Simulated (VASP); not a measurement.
The cell holds one SiC (zinc blende) (110) slab, with vacuum along c, ions free to move until forces fall under 0.03 eV/Å, no reconstruction beyond this cell, dipole correction on. Ionisation potential and electron affinity count from the cell's own band edges, surface states included.

Given:

```
CELL_PARAMETERS angstrom
      4.37933     0.00000     0.00000
      0.00000     3.09665     0.00000
      0.00000     0.00000    24.35645
ATOMIC_POSITIONS crystal
  Si 0.95707 0.00000 0.64854
  Si 0.50697 0.50000 0.59759
  Si 0.00543 0.00000 0.53122
  Si 0.50543 0.50000 0.46878
  Si 0.00697 0.00000 0.40241
  Si 0.45707 0.50000 0.35146
  C  0.26293 0.00000 0.59607
  C  0.76264 0.50000 0.65857
  C  0.25497 0.00000 0.46804
  C  0.75497 0.50000 0.53196
  C  0.26264 0.00000 0.34143
  C  0.76293 0.50000 0.40393
```

All values below come from PBE GGA, VASP's PBE PAW potentials (set 64) (plane waves; VASP). Settings: 450 eV cut-off, 5×7×1 Γ-centred mesh, Gaussian smearing of 0.050 eV, potentials Si C.

Slab and bulk use different k-meshes, so the surface energy is good to a few per cent at best.

The surface energy is 2.90 J/m² and the ionisation potential is 5.58 eV. The electron affinity is 4.78 eV.

The cell is a thin slab with vacuum, built from SiC (zinc blende): (110) face.
